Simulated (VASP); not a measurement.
Here is the system:

```
CELL_PARAMETERS angstrom
      1.81402    -3.14198     0.00000
      1.81402     3.14198     0.00000
      0.00000     0.00000     5.49657
ATOMIC_POSITIONS crystal
  Mn 0.00000 0.00000 0.50000
  Mn 0.00000 0.00000 0.00000
  As 0.33333 0.66667 0.25000
  As 0.66667 0.33333 0.75000
```
Starting moments (μB, in the order of the record's atoms Mn Mn As As): 2.9 2.9 -0.1 -0.1.

Computed with PBE GGA, VASP's PBE PAW potentials (set 64) (plane waves; VASP). Run with 480 eV cut-off, 10×10×6 Γ-centred mesh, first-order Methfessel-Paxton smearing of 0.10 eV, potentials Mn_pv As.

### Question
Predict the cell moment, energy per atom (σ→0), band gap (on the k-mesh) with the smallest direct gap where there is one.

### Answer

The band gap (on the k-mesh) is none (metal, semimetal or under 0.01 eV) and the cell moment is 5.51 μB. The energy per atom (σ→0) comes out as -7.067 eV/atom.

### Question
Give the moment on each site (PAW-sphere projection).

### Answer

```json
[
 {"site": "Mn1", "moment (μB)": "2.83"},
 {"site": "Mn2", "moment (μB)": "2.83"},
 {"site": "As3", "moment (μB)": "-0.12"},
 {"site": "As4", "moment (μB)": "-0.12"}
]
```

The compound is MnAs in the NiAs type structure. This cell was strained or had an atom moved on purpose.
